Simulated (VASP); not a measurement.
Calculation: r2SCAN meta-GGA, VASP's PBE PAW potentials (set 64) (plane waves; VASP 6.6.1).

A VASP calculation is set up with these files.

**INCAR**
```
PREC=Accurate
NSW=30   ! most ionic steps
LMIXTAU=T
METAGGA=R2SCAN
IBRION=2   ! conjugate gradients
EDIFFG=-0.01
LCHARG=F
ALGO=Normal   ! blocked Davidson
ISIF=2
LASPH=T
SYSTEM=PbSe
ENCUT=480
SIGMA=0.05   ! width (eV)
ISMEAR=0   ! Gaussian
LWAVE=F
EDIFF=1E-7   ! SCF stop (eV)
LMAXMIX=4   ! l cut-off of mixed one-centre charges
LREAL=F
NELM=100
```

### KPOINTS
```
Automatic mesh
0
Gamma
8 8 8
0 0 0
```

**POSCAR**
```
PbSe
1
    0.0000000000     3.1182630265     3.1182630265
    3.1182630265     0.0000000000     3.1182630265
    3.1182630265     3.1182630265     0.0000000000
Pb Se
1 1
Direct
  0.0000000000   0.0000000000   0.0000000000
  0.5000000000   0.5000000000   0.5000000000
```

POTCAR, in this order: Pb_d Se (PBE.64 set). Program: vasp_std.

Output of the run:

File OUTCAR:
```
 ion  position               nearest neighbor table
   1  0.000  0.000  0.000-   2 3.12   2 3.12   2 3.12   2 3.12   2 3.12   2 3.12
   2  0.500  0.500  0.500-   1 3.12   1 3.12   1 3.12   1 3.12   1 3.12   1 3.12
  LATTYP: Found a face centered cubic cell.
 ALAT       =     6.2365260530
 Subroutine PRICEL returns:
 Original cell was already a primitive cell.
 Subroutine GETGRP returns: Found 48 space group operations
The static configuration has the point symmetry O_h .
The dynamic configuration has the point symmetry O_h .
 Subroutine INISYM returns: Found 48 space group operations
 Subroutine IBZKPT returns following result:
 Found     29 irreducible k-points:

 Following reciprocal coordinates:
            Coordinates               Weight
  0.000000  0.000000  0.000000      1.000000
  0.125000  0.000000  0.000000      8.000000
  0.250000  0.000000  0.000000      8.000000
  0.375000  0.000000  0.000000      8.000000
  0.500000  0.000000  0.000000      4.000000
  0.125000  0.125000  0.000000      6.000000
  0.250000  0.125000  0.000000     24.000000
  0.375000  0.125000  0.000000     24.000000
  0.500000  0.125000  0.000000     24.000000
 -0.375000  0.125000  0.000000     24.000000
 -0.250000  0.125000  0.000000     24.000000
 -0.125000  0.125000  0.000000     12.000000
  0.250000  0.250000  0.000000      6.000000
  0.375000  0.250000  0.000000     24.000000
  0.500000  0.250000  0.000000     24.000000
 -0.375000  0.250000  0.000000     24.000000
 -0.250000  0.250000  0.000000     12.000000
  0.375000  0.375000  0.000000      6.000000
  0.500000  0.375000  0.000000     24.000000
 -0.375000  0.375000  0.000000     12.000000
  0.500000  0.500000  0.000000      3.000000
  0.375000  0.250000  0.125000     24.000000
  0.500000  0.250000  0.125000     48.000000
 -0.375000  0.250000  0.125000     24.000000
  0.500000  0.375000  0.125000     24.000000
 -0.375000  0.375000  0.125000     48.000000
 -0.250000  0.375000  0.125000     24.000000
 -0.375000  0.500000  0.125000     12.000000
 -0.250000  0.500000  0.250000      6.000000
   k-points           NKPTS =     29   k-points in BZ     NKDIM =     29   number of bands    NBANDS=     14
   number of dos      NEDOS =    301   number of ions     NIONS =      2
   total plane-waves  NPLWV =  32768
   dimension x,y,z NGX =    32 NGY =   32 NGZ =   32
   dimension x,y,z NGXF=    64 NGYF=   64 NGZF=   64
   ions per type =               1   1
   PREC   = accura    normal or accurate (medium, high low for compatibility)
   ISTART =      0    job   : 0-new  1-cont  2-samecut
   ICHARG =      2    charge: 1-file 2-atom 10-const
   ISPIN  =      1    spin polarized calculation?
   LNONCOLLINEAR =      F non collinear calculations
   LSORBIT =      F    spin-orbit coupling
   INIWAV =      1    electr: 0-lowe 1-rand  2-diag
   ENCUT  =  480.0 eV  35.28 Ry    5.94 a.u.   7.88  7.88  7.88*2*pi/ulx,y,z
   NELM   =    100;   NELMIN=  2; NELMDL= -5     # of ELM steps
   EDIFF  = 0.1E-06   stopping-criterion for ELM
   LREAL  =      F    real-space projection
   NLSPLINE    = F    spline interpolate recip. space projectors
   LMAXMIX     =    4 max onsite mixed and CHGCAR
   VOSKOWN=      0    Vosko Wilk Nusair interpolation
   EDIFFG = -.1E-01   stopping-criterion for IOM
   NSW    =     30    number of steps for IOM
   NBLOCK =      1;   KBLOCK =     30    inner block; outer block
   IBRION =      2    ionic relax: 0-MD 1-quasi-New 2-CG
   NFREE  =      1    steps in history (QN), initial steepest desc. (CG)
   ISIF   =      2    stress and relaxation
   ISYM   =      2    0-nonsym 1-usesym 2-fastsym
   TEIN   =    0.0    initial temperature
   TEBEG  =    0.0;   TEEND  =   0.0 temperature during run
   SMASS  =  -3.00    Nose mass-parameter (am)
...
```

### OSZICAR
```
       N       E                     dE             d eps       ncg     rms          rms(c)
DAV:   1     0.888954139097E+02    0.88895E+02   -0.93892E+03   812   0.140E+03
DAV:   2    -0.640874983770E+02   -0.15298E+03   -0.14949E+03   848   0.345E+02
DAV:   3    -0.764220912387E+02   -0.12335E+02   -0.12185E+02  1070   0.103E+02
DAV:   4    -0.767031177616E+02   -0.28103E+00   -0.28092E+00   880   0.191E+01
DAV:   5    -0.767136392827E+02   -0.10522E-01   -0.10521E-01  1122   0.362E+00    0.289E+00
DAV:   6    -0.717232825695E+02    0.49904E+01   -0.26849E+00   962   0.309E+01    0.218E+00
DAV:   7    -0.718152819474E+02   -0.91999E-01   -0.84668E-01   812   0.112E+01    0.119E+00
DAV:   8    -0.719211131367E+02   -0.10583E+00   -0.81788E-01   812   0.608E+00    0.639E-01
DAV:   9    -0.719073284084E+02    0.13785E-01   -0.10776E-01   824   0.277E+00    0.421E-01
DAV:  10    -0.718910318875E+02    0.16297E-01   -0.55450E-02   860   0.207E+00    0.147E-01
DAV:  11    -0.719238856674E+02   -0.32854E-01   -0.83242E-02   812   0.271E+00    0.100E-01
DAV:  12    -0.719272379921E+02   -0.33523E-02   -0.15794E-03   956   0.382E-01    0.745E-02
DAV:  13    -0.719270325829E+02    0.20541E-03   -0.47802E-04  1004   0.256E-01    0.370E-02
DAV:  14    -0.719322491438E+02   -0.52166E-02   -0.49215E-03   824   0.693E-01    0.184E-02
DAV:  15    -0.719322157202E+02    0.33424E-04   -0.10794E-04   956   0.109E-01    0.151E-02
DAV:  16    -0.719322613399E+02   -0.45620E-04   -0.67226E-05   830   0.106E-01    0.902E-03
DAV:  17    -0.719322585398E+02    0.28001E-05   -0.24772E-05  1016   0.539E-02    0.125E-03
DAV:  18    -0.719322609827E+02   -0.24429E-05   -0.11826E-05   824   0.318E-02    0.157E-03
DAV:  19    -0.719322620502E+02   -0.10675E-05   -0.65244E-07  1052   0.122E-02    0.109E-03
DAV:  20    -0.719322619561E+02    0.94070E-07   -0.67460E-07   836   0.719E-03
   1 F= -.71932262E+02 E0= -.71932262E+02  d E =-.719323E+02
```

**OUTCAR**
```
------------------------ aborting loop because EDIFF is reached ----------------------------------------
  FORCE on cell =-STRESS in cart. coord.  units (eV):
  Direction    XX          YY          ZZ          XY          YZ          ZX
  --------------------------------------------------------------------------------------
  Total       -0.5175820     -0.5175820     -0.5175820      0.0000000     -0.0000000      0.0000000
  in kB      -13.6748158    -13.6748158    -13.6748158      0.0000000     -0.0000000      0.0000000
  external PRESSURE =     -13.6748158 kB  Pullay stress =       0.0000000 kB
  volume of cell :       60.64
      direct lattice vectors                 reciprocal lattice vectors
     0.000000000  3.118263027  3.118263027    -0.160345678  0.160345678  0.160345678
     3.118263027  0.000000000  3.118263027     0.160345678 -0.160345678  0.160345678
     3.118263027  3.118263027  0.000000000     0.160345678  0.160345678 -0.160345678
  FREE ENERGIE OF THE ION-ELECTRON SYSTEM (eV)
  ---------------------------------------------------
  free  energy   TOTEN  =       -71.9322619561 eV

  energy  without entropy=      -71.9322619561  energy(sigma->0) =      -71.93226196

 reached required accuracy - stopping structural energy minimisation
```
(Selected blocks of OUTCAR.)

The compound is PbSe in the rock salt structure. This cell was strained or had an atom moved on purpose.
